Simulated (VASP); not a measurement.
# C4SH4 in VASP: further runs

The runs below take C4SH4 through relaxation of the atoms, single point, with PBE+D3(BJ), PBE, RPBE.

Everything below comes from runs of VASP 6.6.1. Logs are shortened: lines on timing, memory, paths and dates and some standing lists are left out, and cuts for length are marked.

### 1 The molecule as given

The cell holds a molecule in a box, 9 atoms: a = 14.657 Å, b = 15.157 Å, c = 15.657 Å, α = 90.00°, β = 90.00°, γ = 90.00°.

### 2 Relaxation of the atoms, PBE+D3(BJ)

Input file INCAR:

```
ALGO = Normal
EDIFF = 1E-6
EDIFFG = -0.03
ENCUT = 400
GGA = PE
IBRION = 2
ISIF = 2
ISMEAR = 0
ISYM = 0
IVDW = 12
LASPH = True
LCHARG = False
LREAL = False
LWAVE = False
NELM = 80
NSW = 120
PREC = Accurate
SIGMA = 0.01
```

Input file KPOINTS:

```
k-points
0
Gamma
  1 1 1
```

Input file POSCAR:

```
H4C4S
1.0
   14.6568420615      0.0000000000      0.0000000000
    0.0000000000     15.1568420615      0.0000000000
    0.0000000000      0.0000000000     15.6568420615
C S H
4 1 4
Selective dynamics
Direct
    0.5057938059      0.5069026910      0.5631214570  F F F
    0.4589863082      0.4513924231      0.5051949465  T T T
    0.4734552645      0.4744271031      0.4226111728  T T T
    0.5545736560      0.5706306010      0.5230039971  T T T
    0.5444449849      0.5642661183      0.4137770550  T T T
    0.5029996865      0.4993930833      0.6313613136  T T T
    0.4166515972      0.3969989246      0.5245032870  T T T
    0.4469296276      0.4443430706      0.3658644755  T T T
    0.5961650691      0.6213355469      0.5505622955  T T T
```

Potentials or basis: VASP PAW PBE potentials, release 64 (C, S, H).

Launch:

```bash
cat potpaw_PBE.64/C/POTCAR potpaw_PBE.64/S/POTCAR potpaw_PBE.64/H/POTCAR > POTCAR
mpirun -np 4 vasp_gam > vasp.out
```

OUTCAR:

```text
EDIFF = 1E-6
   EDIFFG = -0.03
   ENCUT = 400
   GGA = PE
   IBRION = 2
   ISIF = 2
   ISMEAR = 0
   ISYM = 0
   IVDW = 12
   LASPH = True
   LREAL = False
   NELM = 80
   NSW = 120
   PREC = Accurate
 IVDW          = 12

 ion  position               nearest neighbor table
   1  0.506  0.507  0.563-   6 1.08   4 1.36   2 1.41
   2  0.459  0.451  0.505-   7 1.08   3 1.36   1 1.41
   3  0.473  0.474  0.423-   8 1.07   2 1.36   5 1.72
   4  0.555  0.571  0.523-   9 1.07   1 1.36   5 1.72
   5  0.544  0.564  0.414-   3 1.72   4 1.72
   6  0.503  0.499  0.631-   1 1.08
   7  0.417  0.397  0.525-   2 1.08
   8  0.447  0.444  0.366-   3 1.07
   9  0.596  0.621  0.551-   4 1.07

IMPORTANT INFORMATION: All symmetrisations will be switched off!
NOSYMM: (Re-)initialisation of all symmetry stuff for point group C_1.

----------------------------------------------------------------------------------------

                                     Primitive cell

  volume of cell :    3478.1900

  direct lattice vectors                    reciprocal lattice vectors
    14.656842062  0.000000000  0.000000000     0.068227521  0.000000000  0.000000000
     0.000000000 15.156842062  0.000000000     0.000000000  0.065976804  0.000000000
     0.000000000  0.000000000 15.656842062     0.000000000  0.000000000  0.063869840

  length of vectors
    14.656842062 15.156842062 15.656842062     0.068227521  0.065976804  0.063869840

  position of ions in fractional coordinates (direct lattice)
     0.505793806  0.506902691  0.563121457
     0.458986308  0.451392423  0.505194946
     0.473455264  0.474427103  0.422611173
     0.554573656  0.570630601  0.523003997
     0.544444985  0.564266118  0.413777055
     0.502999686  0.499393083  0.631361314
     0.416651597  0.396998925  0.524503287
     0.446929628  0.444343071  0.365864475
     0.596165069  0.621335547  0.550562296

  ion indices of the primitive-cell ions
   primitive index   ion index
                 1           1
                 2           2
                 3           3
                 4           4
                 5           5
                 6           6
                 7           7
                 8           8
                 9           9

----------------------------------------------------------------------------------------

 KPOINTS: k-points

Automatic generation of k-mesh.
 Grid dimensions read from file:
 generate k-points for:    1    1    1

 Generating k-lattice:

  Cartesian coordinates                     Fractional coordinates (reciprocal lattice)
     0.068227521  0.000000000  0.000000000     1.000000000  0.000000000  0.000000000
     0.000000000  0.065976804  0.000000000     0.000000000  1.000000000  0.000000000
     0.000000000  0.000000000  0.063869840     0.000000000  0.000000000  1.000000000

  Length of vectors
     0.068227521  0.065976804  0.063869840

  Shift w.r.t. Gamma in fractional coordinates (k-lattice)
     0.000000000  0.000000000  0.000000000

 Subroutine IBZKPT returns following result:
 ===========================================

 Found      1 irreducible k-points:

 Following reciprocal coordinates:
            Coordinates               Weight
  0.000000  0.000000  0.000000      1.000000
   k-points           NKPTS =      1   k-points in BZ     NKDIM =      1   number of bands    NBANDS=     20
   number of dos      NEDOS =    301   number of ions     NIONS =      9
   total plane-waves  NPLWV = ******
   dimension x,y,z NGX =    96 NGY =  100 NGZ =  108
   dimension x,y,z NGXF=   192 NGYF=  200 NGZF=  216
   ions per type =               4   1   4
   NGX,Y,Z   is equivalent  to a cutoff of  10.89, 10.97, 11.47 a.u.
   NGXF,Y,Z  is equivalent  to a cutoff of  21.78, 21.94, 22.94 a.u.
 SYSTEM =  unknown system
   PREC   = accura    normal or accurate (medium, high low for compatibility)
   ISTART =      0    job   : 0-new  1-cont  2-samecut
   ICHARG =      2    charge: 1-file 2-atom 10-const
   ISPIN  =      1    spin polarized calculation?
   LNONCOLLINEAR =      F non collinear calculations
   LSORBIT =      F    spin-orbit coupling
   LASPH  =      T    aspherical Exc in radial PAW
   ENCUT  =  400.0 eV  29.40 Ry    5.42 a.u.  23.90 24.72 25.53*2*pi/ulx,y,z
   NELM   =     80;   NELMIN=  2; NELMDL= -5     # of ELM steps
   EDIFF  = 0.1E-05   stopping-criterion for ELM
   LREAL  =      F    real-space projection
   EDIFFG = -.3E-01   stopping-criterion for IOM
   NSW    =    120    number of steps for IOM
   IBRION =      2    ionic relax: 0-MD 1-quasi-New 2-CG
   NFREE  =      1    steps in history (QN), initial steepest desc. (CG)
   ISIF   =      2    stress and relaxation
   ISYM   =      0    0-nonsym 1-usesym 2-fastsym
   POTIM  = 0.5000    time-step for ionic-motion
   TEBEG  =    0.0;   TEEND  =   0.0 temperature during run
   PSTRESS=    0.0 pullay stress
   NELECT =      26.0000    total number of electrons
   NUPDOWN=      -1.0000    fix difference up-down
   EMIN   =  10.00;   EMAX   =-10.00  energy-range for DOS
   EFERMI =   0.00;   METHOD = LEGACY
   ISMEAR =     0;   SIGMA  =   0.01  broadening in eV -4-tet -1-fermi 0-gaus
   EFERMI_NEDOS =   21; number of points for ismear=-14 and -15
   IALGO  =     38    algorithm
   IMIX   =      4    mixing-type and parameters
     AMIX     =   0.40;   BMIX     =  1.00
     AMIX_MAG =   1.60;   BMIX_MAG =  1.00
  volume/ion in A,a.u.               =     386.47      2608.00
  Fermi-wavevector in a.u.,A,eV,Ry     =   0.320097  0.604895  1.394081  0.102462
  Thomas-Fermi vector in A             =   1.206409
   LORBIT       =      0    0 simple, 1 ext, 2 COOP (PROOUT), +10 PAW based schemes
   GGA     = PE    functional components
   LHFCALC =     F    Hartree Fock is set to
   AEXX    =    0.0000 exact exchange contribution
   IVDW    =    12    specifies the selected vdW correction
   LEPSILON=     F    determine dielectric tensor
   LRPA    =     F    only Hartree local field effects (RPA)
 conjugate gradient relaxation of ions
 non-spin polarized calculation
 Gauss-broadening in eV      SIGMA  =   0.01
  energy-cutoff  :      400.00
  volume of cell :     3478.19
 maximum number of plane-waves:     31563
 NGX is ok and might be reduce to    96
   NGX = 47   NGY = 49   NGZ = 51

--------------------------------------- Ionic step        1  -------------------------------------------

 number of electron      26.0000002 magnetization

 Free energy of the ion-electron system (eV)
  ---------------------------------------------------
  ext. energy  EPLUGINS =         0.00000000
  ---------------------------------------------------
  free energy    TOTEN  =       -54.21846718 eV

  energy without entropy =      -54.21846718  energy(sigma->0) =      -54.21846718

------------------------ aborting loop because EDIFF is reached ----------------------------------------

 Edisp (eV)   -0.23339

 E8    (eV) :    -0.0762

  FORCE on cell =-STRESS in cart. coord.  units (eV):
  Direction    XX          YY          ZZ          XY          YZ          ZX
  --------------------------------------------------------------------------------------
  -------------------------------------------------------------------------------------
  Total       0.21663     0.97885     1.97001     1.44199     0.18282     0.26540
  in kB       0.09979     0.45089     0.90745     0.66423     0.08421     0.12225
  external pressure =        0.49 kB  Pullay stress =        0.00 kB
[... 118 lines left out ...]
  FREE ENERGIE OF THE ION-ELECTRON SYSTEM (eV)
  ---------------------------------------------------
  free  energy   TOTEN  =       -54.4780312995 eV

  energy  without entropy=      -54.4780312995  energy(sigma->0) =      -54.47803130

[... ionic steps 4 to 13 ...]

--------------------------------------- Ionic step       14  -------------------------------------------

 number of electron      26.0000000 magnetization

------------------------ aborting loop because EDIFF is reached ----------------------------------------

 Edisp (eV)   -0.23291

 E8    (eV) :    -0.0761
[... 83 lines left out ...]
  energy  without entropy=      -54.4897466223  energy(sigma->0) =      -54.48974662

--------------------------------------- Ionic step       16  -------------------------------------------

 number of electron      26.0000000 magnetization

 Free energy of the ion-electron system (eV)
  ---------------------------------------------------
  ext. energy  EPLUGINS =         0.00000000
  ---------------------------------------------------
  free energy    TOTEN  =       -54.25690534 eV

  energy without entropy =      -54.25690534  energy(sigma->0) =      -54.25690534

 E-fermi :  -5.6126     XC(G=0):  -0.4654

 val. band max:       -5.7088895670   @ k =   0.0000   0.0000   0.0000
 cond. band min:      -1.2207563902   @ k =   0.0000   0.0000   0.0000
 fundamental gap:      4.4881331767
 Fermi energy:        -5.6125944960

 k-point     1 :       0.0000    0.0000    0.0000
  band No.  band energies     occupation
      1     -21.8086      2.00000
      2     -18.0755      2.00000
      3     -17.6945      2.00000
      4     -13.7071      2.00000
      5     -13.4428      2.00000
      6     -12.5209      2.00000
[... 12 lines left out ...]
     19       0.3599      0.00000
     20       0.4310      0.00000
[... 38 lines left out ...]
  FREE ENERGIE OF THE ION-ELECTRON SYSTEM (eV)
  ---------------------------------------------------
  free  energy   TOTEN  =       -54.4898362596 eV

  energy  without entropy=      -54.4898362596  energy(sigma->0) =      -54.48983626

 reached required accuracy - stopping structural energy minimisation
```

It took 7 min on 4 MPI ranks of Intel Xeon Platinum 8559C (Emerald Rapids), shared host; peak memory 0.67 GiB.

What came out:

```yaml
Free_energy: -54.4898 eV
Energy_gained_by_relaxing: 4.2 meV/atom
Ionic_steps: 16
Gap_between_the_frontier_levels: 4.49 eV
Dispersion_energy_per_atom: -0.026 eV
```

Step by step:
```
step  energy change (eV)  largest force (eV/Å)  pressure (GPa)
   1              0.0000                0.7648            0.05
   2              0.0125                1.5803           -0.04
   3             -0.0262                0.4913            0.01
   4             -0.0215                1.1075           -0.03
   5             -0.0326                0.3927           -0.01
   6             -0.0348                0.2874           -0.05
   7             -0.0366                0.2025           -0.03
   8             -0.0373                0.1340           -0.03
   9             -0.0373                0.1355           -0.03
  10             -0.0375                0.0904           -0.03
  11             -0.0376                0.0908           -0.03
  12             -0.0377                0.0864           -0.03
  13             -0.0377                0.0865           -0.03
  14             -0.0378                0.0947           -0.03
  15             -0.0379                0.1055           -0.03
  16             -0.0380                0.0683           -0.03
```

Final structure:
```
C S H
1.0
    14.65684    0.00000    0.00000
     0.00000   15.15684    0.00000
     0.00000    0.00000   15.65684
C S H
4 1 4
Direct
  0.50579 0.50690 0.56312
  0.45868 0.45103 0.50495
  0.47334 0.47435 0.42112
  0.55526 0.57149 0.52242
  0.54425 0.56401 0.41361
  0.50334 0.49977 0.63236
  0.41570 0.39585 0.52410
  0.44636 0.44377 0.36368
  0.59733 0.62279 0.55066
```

Levels at points of the mesh, in eV from the valence-band top:
```tsv
k point	band 11	band 12	band 13	band 14	band 15	band 16
(0.00, 0.00, 0.00)	-2.54	-0.38	0.00	4.49	5.36	5.44
```

Caveat: the cutoff is under 1.25 times the usual one of these potentials, so pressure, stress and relaxed cells hold a basis-set (Pulay) error. Expect the measured gap to be larger: semilocal functionals such as PBE lack the derivative discontinuity.

### 3 Single point, PBE

Input file INCAR:

```
ALGO = Normal
EDIFF = 1E-6
ENCUT = 400
GGA = PE
ISIF = 2
ISMEAR = 0
ISYM = 0
LASPH = True
LCHARG = False
LREAL = False
LWAVE = False
NBANDS = 23
NELM = 80
PREC = Accurate
SIGMA = 0.01
```

KPOINTS is that of step 2.

Input file POSCAR:

```
H4C4S                                   
1.0
   14.6568420615      0.0000000000      0.0000000000
    0.0000000000     15.1568420615      0.0000000000
    0.0000000000      0.0000000000     15.6568420615
  C               S               H             
     4     1     4
Selective dynamics
Direct
     0.5057938058999980    0.5069026910000005    0.5631214570000012   F   F   F
     0.4586770676254857    0.4510265589835574    0.5049505989263923   T   T   T
     0.4733365633051830    0.4743542444996555    0.4211234438815576   T   T   T
     0.5552553432598213    0.5714943980724055    0.5224175767441773   T   T   T
     0.5442514744483123    0.5640146517398367    0.4136095108973717   T   T   T
     0.5033387435848701    0.4997669342981055    0.6323567003403293   T   T   T
     0.4157047396401132    0.3958463685851026    0.5241017872773449   T   T   T
     0.4463569842203433    0.4437739722744350    0.3636844048469060   T   T   T
     0.5973254357549036    0.6227872390220651    0.5506576808914280   T   T   T
```

Potentials or basis: VASP PAW PBE potentials, release 64 (C, S, H).

Launch:

```bash
cat potpaw_PBE.64/C/POTCAR potpaw_PBE.64/S/POTCAR potpaw_PBE.64/H/POTCAR > POTCAR
mpirun -np 4 vasp_gam > vasp.out
```

It took 53 s on 4 MPI ranks of Intel Xeon Platinum 8559C (Emerald Rapids), shared host; peak memory 0.63 GiB.

It converged, with:

```yaml
Free_energy: -54.2569 eV
Largest_force: 0.055 eV/Å
Gap_between_the_frontier_levels: 4.49 eV
```

Forces in eV/Å, atoms in the order of the input:
```
C   -0.014 -0.021  0.048
C    0.000  0.003 -0.031
C    0.006  0.007  0.025
C    0.012  0.016 -0.015
S    0.002  0.001  0.006
H    0.000  0.001 -0.018
H   -0.007 -0.008 -0.001
H   -0.006 -0.007 -0.004
H    0.007  0.009 -0.009
```

Levels at points of the mesh, in eV from the valence-band top:
```tsv
k point	band 9	band 10	band 11	band 12	band 13	band 14	band 15	band 16	band 17	band 18
(0.00, 0.00, 0.00)	-3.59	-3.51	-2.54	-0.38	0.00	4.49	5.36	5.44	6.00	6.03
```

Caveat: the cutoff is under 1.25 times the usual one of these potentials, so pressure, stress and relaxed cells hold a basis-set (Pulay) error. PBE gaps usually lie below the measured ones, often by a third to a half.

[end of part 1 of 2]
